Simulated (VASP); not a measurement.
# Ca3Mg (Pm-3m) in VASP: a series of runs

Runs on Ca3Mg. Level: PBEsol. Tasks: relaxation of cell and atoms, single point.

Program: VASP 6.6.1. These are calculated values, not measurements. Logs are shortened: lines on timing, memory, paths and dates and some standing lists are left out, and cuts for length are marked.

### Step 1. The cell of the first run

The structure is cubic, space group Pm-3m (No. 221). The conventional cell has a = 5.290 Å, b = 5.290 Å, c = 5.290 Å, α = 90.00°, β = 90.00°, γ = 90.00°. Within 4.9 Å of Mg (site symmetry m-3m) lie 12 Ca at 3.74 Å. Ca (site symmetry 4/mmm) has 4 Mg at 3.74 Å and 8 Ca at 3.74 Å within 4.9 Å.

### Step 2. Relaxation of cell and atoms, PBEsol

INCAR

```
PREC     = Accurate       # precision mode
ENCUT    = 600            # plane-wave cutoff, eV
EDIFF    = 1E-7           # SCF threshold, eV
ISMEAR   = 1              # smearing method
SIGMA    = 0.1            # smearing width, eV
LREAL    = False          # projectors in reciprocal space
LASPH    = True           # aspherical terms in the spheres
NELM     = 120            # most SCF steps
ALGO     = Normal         # electronic algorithm
ISIF     = 3              # what is computed and relaxed
LWAVE    = False          # write WAVECAR
LCHARG   = False          # write CHGCAR
GGA      = PS             # functional
IBRION   = 2              # ionic algorithm
NSW      = 80             # ionic steps
EDIFFG   = -0.03          # ionic threshold
GGA_COMPAT= False        
NELMIN   = 4
```

KPOINTS

```
Automatic mesh
0
Gamma
  4 4 4
```

POSCAR

```
Ca3Mg
1.0
    5.2900000000      0.0000000000      0.0000000000
    0.0000000000      5.2900000000      0.0000000000
    0.0000000000      0.0000000000      5.2900000000
Mg Ca
1 3
Direct
    0.0000000000      0.0000000000      0.0000000000
    0.0000000000      0.5000000000      0.5000000000
    0.5000000000      0.0000000000      0.5000000000
    0.5000000000      0.5000000000      0.0000000000
```

Potentials or basis: VASP PAW PBE potentials, release 64 (Mg, Ca_sv).

On the command line:

```sh
> cat potpaw_PBE.64/Mg/POTCAR potpaw_PBE.64/Ca_sv/POTCAR > POTCAR
> mpirun -np 1 vasp_std > vasp.out
```

OUTCAR:

```text
PREC = Accurate
   ENCUT = 600
   EDIFF = 1E-7
   ISMEAR = 1
   LREAL = False
   LASPH = True
   NELM = 120
   ISIF = 3
   GGA = PS
   IBRION = 2
   NSW = 80
   EDIFFG = -0.03
   NELMIN = 4

 ion  position               nearest neighbor table
   1  0.000  0.000  0.000-
   2  0.000  0.500  0.500-
   3  0.500  0.000  0.500-
   4  0.500  0.500  0.000-

  LATTYP: Found a simple cubic cell.
 ALAT       =     5.2900000000

  Lattice vectors:

 A1 = (   5.2900000000,   0.0000000000,   0.0000000000)
 A2 = (   0.0000000000,   5.2900000000,   0.0000000000)
 A3 = (   0.0000000000,   0.0000000000,   5.2900000000)

Analysis of symmetry for initial positions (statically):
=====================================================================
 Subroutine PRICEL returns:
 Original cell was already a primitive cell.

 Routine SETGRP: Setting up the symmetry group for a
 simple cubic supercell.

 Subroutine GETGRP returns: Found 48 space group operations
 (whereof 48 operations were pure point group operations)
 out of a pool of 48 trial point group operations.

The static configuration has the point symmetry O_h .

Analysis of symmetry for dynamics (positions and initial velocities):
=====================================================================
 Subroutine PRICEL returns:
 Original cell was already a primitive cell.

 Routine SETGRP: Setting up the symmetry group for a
 simple cubic supercell.

 Subroutine GETGRP returns: Found 48 space group operations
 (whereof 48 operations were pure point group operations)
 out of a pool of 48 trial point group operations.

The dynamic configuration has the point symmetry O_h .

 Subroutine INISYM returns: Found 48 space group operations
 (whereof 48 operations are pure point group operations),
 and found     1 'primitive' translations

----------------------------------------------------------------------------------------

                                     Primitive cell

  volume of cell :     148.0359

  direct lattice vectors                    reciprocal lattice vectors
     5.290000000  0.000000000  0.000000000     0.189035917  0.000000000  0.000000000
     0.000000000  5.290000000  0.000000000     0.000000000  0.189035917  0.000000000
     0.000000000  0.000000000  5.290000000     0.000000000  0.000000000  0.189035917

  length of vectors
     5.290000000  5.290000000  5.290000000     0.189035917  0.189035917  0.189035917

  position of ions in fractional coordinates (direct lattice)
     0.000000000  0.000000000  0.000000000
     0.000000000  0.500000000  0.500000000
     0.500000000  0.000000000  0.500000000
     0.500000000  0.500000000  0.000000000

  ion indices of the primitive-cell ions
   primitive index   ion index
                 1           1
                 2           2
                 3           3
                 4           4

----------------------------------------------------------------------------------------

 KPOINTS: Automatic mesh

Automatic generation of k-mesh.
 Grid dimensions read from file:
 generate k-points for:    4    4    4

 Generating k-lattice:

  Cartesian coordinates                     Fractional coordinates (reciprocal lattice)
     0.047258979  0.000000000  0.000000000     0.250000000  0.000000000  0.000000000
     0.000000000  0.047258979  0.000000000     0.000000000  0.250000000  0.000000000
     0.000000000  0.000000000  0.047258979     0.000000000  0.000000000  0.250000000

  Length of vectors
     0.047258979  0.047258979  0.047258979

  Shift w.r.t. Gamma in fractional coordinates (k-lattice)
     0.000000000  0.000000000  0.000000000

 Subroutine IBZKPT returns following result:
 ===========================================

 Found     10 irreducible k-points:

 Following reciprocal coordinates:
            Coordinates               Weight
  0.000000  0.000000  0.000000      1.000000
  0.250000  0.000000  0.000000      6.000000
  0.500000  0.000000  0.000000      3.000000
  0.250000  0.250000  0.000000     12.000000
  0.500000  0.250000  0.000000     12.000000
  0.500000  0.500000  0.000000      3.000000
  0.250000  0.250000  0.250000      8.000000
  0.500000  0.250000  0.250000     12.000000
  0.500000  0.500000  0.250000      6.000000
  0.500000  0.500000  0.500000      1.000000
   k-points           NKPTS =     10   k-points in BZ     NKDIM =     10   number of bands    NBANDS=     20
   number of dos      NEDOS =    301   number of ions     NIONS =      4
   total plane-waves  NPLWV =  74088
   dimension x,y,z NGX =    42 NGY =   42 NGZ =   42
   dimension x,y,z NGXF=    84 NGYF=   84 NGZF=   84
   ions per type =               1   3
   NGX,Y,Z   is equivalent  to a cutoff of  13.20, 13.20, 13.20 a.u.
   NGXF,Y,Z  is equivalent  to a cutoff of  26.40, 26.40, 26.40 a.u.
 SYSTEM =  unknown system
   PREC   = accura    normal or accurate (medium, high low for compatibility)
   ISTART =      0    job   : 0-new  1-cont  2-samecut
   ICHARG =      2    charge: 1-file 2-atom 10-const
   ISPIN  =      1    spin polarized calculation?
   LNONCOLLINEAR =      F non collinear calculations
   LSORBIT =      F    spin-orbit coupling
   LASPH  =      T    aspherical Exc in radial PAW
   ENCUT  =  600.0 eV  44.10 Ry    6.64 a.u.  10.57 10.57 10.57*2*pi/ulx,y,z
   NELM   =    120;   NELMIN=  4; NELMDL= -5     # of ELM steps
   EDIFF  = 0.1E-06   stopping-criterion for ELM
   LREAL  =      F    real-space projection
   EDIFFG = -.3E-01   stopping-criterion for IOM
   NSW    =     80    number of steps for IOM
   IBRION =      2    ionic relax: 0-MD 1-quasi-New 2-CG
   NFREE  =      1    steps in history (QN), initial steepest desc. (CG)
   ISIF   =      3    stress and relaxation
   ISYM   =      2    0-nonsym 1-usesym 2-fastsym
   POTIM  = 0.5000    time-step for ionic-motion
   TEBEG  =    0.0;   TEEND  =   0.0 temperature during run
   PSTRESS=    0.0 pullay stress
   NELECT =      32.0000    total number of electrons
   NUPDOWN=      -1.0000    fix difference up-down
   EMIN   =  10.00;   EMAX   =-10.00  energy-range for DOS
   EFERMI =   0.00;   METHOD = LEGACY
   ISMEAR =     1;   SIGMA  =   0.10  broadening in eV -4-tet -1-fermi 0-gaus
   EFERMI_NEDOS =   21; number of points for ismear=-14 and -15
   IALGO  =     38    algorithm
   IMIX   =      4    mixing-type and parameters
     AMIX     =   0.40;   BMIX     =  1.00
     AMIX_MAG =   1.60;   BMIX_MAG =  1.00
  volume/ion in A,a.u.               =      37.01       249.75
  Fermi-wavevector in a.u.,A,eV,Ry     =   0.982507  1.856670 13.133986  0.965321
  Thomas-Fermi vector in A             =   2.113595
   LORBIT       =      0    0 simple, 1 ext, 2 COOP (PROOUT), +10 PAW based schemes
   GGA     = PS    functional components
   LHFCALC =     F    Hartree Fock is set to
   AEXX    =    0.0000 exact exchange contribution
   IVDW    =     0    specifies the selected vdW correction
   LEPSILON=     F    determine dielectric tensor
   LRPA    =     F    only Hartree local field effects (RPA)
 conjugate gradient relaxation of ions
 non-spin polarized calculation
 Methfessel and Paxton  Order N= 1 SIGMA  =   0.10
  energy-cutoff  :      600.00
  volume of cell :      148.04
 maximum number of plane-waves:      4972
   NGX = 21   NGY = 21   NGZ = 21

--------------------------------------- Ionic step        1  -------------------------------------------

 number of electron      31.9999991 magnetization

 Free energy of the ion-electron system (eV)
  ---------------------------------------------------
  ext. energy  EPLUGINS =         0.00000000
  ---------------------------------------------------
  free energy    TOTEN  =        -8.20720717 eV

  energy without entropy =       -8.20496196  energy(sigma->0) =       -8.20645877

------------------------ aborting loop because EDIFF is reached ----------------------------------------

  FORCE on cell =-STRESS in cart. coord.  units (eV):
  Direction    XX          YY          ZZ          XY          YZ          ZX
  --------------------------------------------------------------------------------------
  -------------------------------------------------------------------------------------
  Total       -0.9712545     -0.9712545     -0.9712545      0.0000000      0.0000000     -0.0000000
  in kB      -10.5117889    -10.5117889    -10.5117889      0.0000000      0.0000000     -0.0000000
  external PRESSURE =     -10.5117889 kB  Pullay stress =       0.0000000 kB

 VOLUME and BASIS-vectors are now :
 -----------------------------------------------------------------------------
  energy-cutoff  :      600.00
  volume of cell :      148.04
      direct lattice vectors                 reciprocal lattice vectors
     5.290000000  0.000000000  0.000000000     0.189035917  0.000000000  0.000000000
     0.000000000  5.290000000  0.000000000     0.000000000  0.189035917  0.000000000
     0.000000000  0.000000000  5.290000000     0.000000000  0.000000000  0.189035917
[... 39 lines left out ...]
 POSITION                                       TOTAL-FORCE (eV/Angst)
 -----------------------------------------------------------------------------------
      0.00000      0.00000      0.00000         0.000000     -0.000000      0.000000
      0.00000      2.61402      2.61402        -0.000000      0.000000      0.000000
      2.61402     -0.00000      2.61402         0.000000      0.000000      0.000000
      2.61402      2.61402     -0.00000         0.000000     -0.000000      0.000000
 -----------------------------------------------------------------------------------
    total drift:                                0.000000     -0.000000     -0.000000

  FREE ENERGIE OF THE ION-ELECTRON SYSTEM (eV)
  ---------------------------------------------------
  free  energy   TOTEN  =        -8.2307156358 eV

  energy  without entropy=       -8.2294010175  energy(sigma->0) =       -8.23027743

--------------------------------------- Ionic step        3  -------------------------------------------

 number of electron      32.0000003 magnetization

 Free energy of the ion-electron system (eV)
  ---------------------------------------------------
  ext. energy  EPLUGINS =         0.00000000
  ---------------------------------------------------
  free energy    TOTEN  =        -8.23394803 eV

  energy without entropy =       -8.23273961  energy(sigma->0) =       -8.23354522

 E-fermi :   2.1841     XC(G=0):  -8.1427

 val. band max:        2.1807877213   @ k =   0.5000   0.5000   0.2500
 cond. band min:       2.1994412399   @ k =   0.2500   0.2500   0.0000
 fundamental gap:      0.0186535186
 Fermi energy:         2.1841395660

 k-point     1 :       0.0000    0.0000    0.0000
  band No.  band energies     occupation
      1     -39.4407      2.00000
      2     -39.4090      2.00000
      3     -39.4090      2.00000
      4     -20.5971      2.00000
      5     -20.5971      2.00000
      6     -20.5971      2.00000
[... 12 lines left out ...]
     19       3.0594     -0.00000
     20       3.0698     -0.00000
[... 227 lines left out ...]
 POSITION                                       TOTAL-FORCE (eV/Angst)
 -----------------------------------------------------------------------------------
      0.00000      0.00000      0.00000         0.000000     -0.000000      0.000000
      0.00000      2.59860      2.59860        -0.000000      0.000000      0.000000
      2.59860     -0.00000      2.59860         0.000000      0.000000      0.000000
      2.59860      2.59860     -0.00000         0.000000     -0.000000      0.000000
 -----------------------------------------------------------------------------------
    total drift:                                0.000000     -0.000000     -0.000000

  FREE ENERGIE OF THE ION-ELECTRON SYSTEM (eV)
  ---------------------------------------------------
  free  energy   TOTEN  =        -8.2339480296 eV

  energy  without entropy=       -8.2327396081  energy(sigma->0) =       -8.23354522

 reached required accuracy - stopping structural energy minimisation
```

Run time: 2.1 min. Hardware: 1 thread of Intel Xeon 8481C, shared host; peak memory 0.28 GiB.

What came out:

| Quantity | Value |
| --- | --- |
| Free energy | -8.2339 eV |
| Relaxed volume | 35.10 Å³/atom |
| Relaxed cell | a = 5.197 Å, b = 5.197 Å, c = 5.197 Å, α = 90.00°, β = 90.00°, γ = 90.00° |
| Space group after relaxing (to 0.1 Å) | Pm-3m (No. 221) |
| Energy gained by relaxing | 6.7 meV/atom |
| Ionic steps | 3 |
| Pressure after relaxing | 0.0 GPa |
| Band gap on the k mesh | zero (bands 16 and 17 overlap by 0.82 eV) |

Step by step:
```csv
step,energy change (eV),largest force (eV/Å),pressure (GPa),volume (Å³)
1,0.0000,0.0000,-1.05,148.04
2,-0.0235,0.0000,-0.39,142.89
3,-0.0267,0.0000,-0.01,140.38
```

Final structure:
```
Mg Ca
1.0
     5.19721    0.00000    0.00000
     0.00000    5.19721    0.00000
     0.00000    0.00000    5.19721
Mg Ca
1 3
Direct
  0.00000 0.00000 0.00000
  0.00000 0.50000 0.50000
  0.50000 0.00000 0.50000
  0.50000 0.50000 0.00000
```

Caveat: the highest band is partly filled, so the run has too few bands; the PAW data sets were made with another functional, which shifts forces and pressure a little.

### Step 3. Single point, PBEsol

This run uses another cell than the first one, of 58.40 Å³/atom.

INCAR

```
PREC = Accurate
ENCUT = 600
EDIFF = 1E-6
ISMEAR = 1
SIGMA = 0.1
LREAL = False
LASPH = True
NELM = 120
ALGO = Normal
ISIF = 2
LWAVE = False
LCHARG = True
GGA = PS
LELF = True
LVHAR = True
NBANDS = 24
GGA_COMPAT = False
```

KPOINTS is that of step 2.

POSCAR

```
Ca3Mg
1.0
    6.1585957516      0.0000000000      0.0000000000
    0.0000000000      6.1585957516      0.0000000000
    0.0000000000      0.0000000000      6.1585957516
Mg Ca
1 3
Direct
    0.0000000000      0.0000000000      0.0000000000
    0.5000000000      0.0000000000      0.0000000000
    0.0000000000      0.0000000000      0.5000000000
    0.0000000000      0.5000000000      0.0000000000
```

Potentials or basis: VASP PAW PBE potentials, release 64 (Mg, Ca_sv).

On the command line:

```sh
> cat potpaw_PBE.64/Mg/POTCAR potpaw_PBE.64/Ca_sv/POTCAR > POTCAR
> mpirun -np 1 vasp_std > vasp.out
```

It took 70 s on 1 thread of Intel Xeon 8481C, shared host; peak memory 0.37 GiB.

Results (log left out):

```
Free energy            : -5.8384 eV
Pressure               : 0.1 GPa
Band gap on the k mesh : zero (bands 16 and 17 overlap by 0.24 eV)
```

Levels at points of the mesh, in eV from the Fermi level:
```csv
k point,band 13,band 14,band 15,band 16,band 17,band 18,band 19,band 20
"(0.00, 0.00, 0.00)",-4.18,-0.76,0.09,0.09,0.09,0.27,0.27,0.66
"(0.50, 0.00, 0.00)",-3.69,-2.01,-0.04,-0.01,-0.01,0.73,0.73,0.80
"(0.50, 0.50, 0.00)",-3.15,-1.69,-1.69,-0.31,-0.15,0.97,0.97,1.07
"(0.50, 0.50, 0.50)",-2.56,-1.49,-1.49,-1.49,0.28,0.28,0.28,0.37
```

Caveat: the PAW data sets were made with another functional, which shifts forces and pressure a little.

(Part 1 of 2 ends here.)

The gap in the log of VASP goes by the Fermi energy; the results here count the filled bands.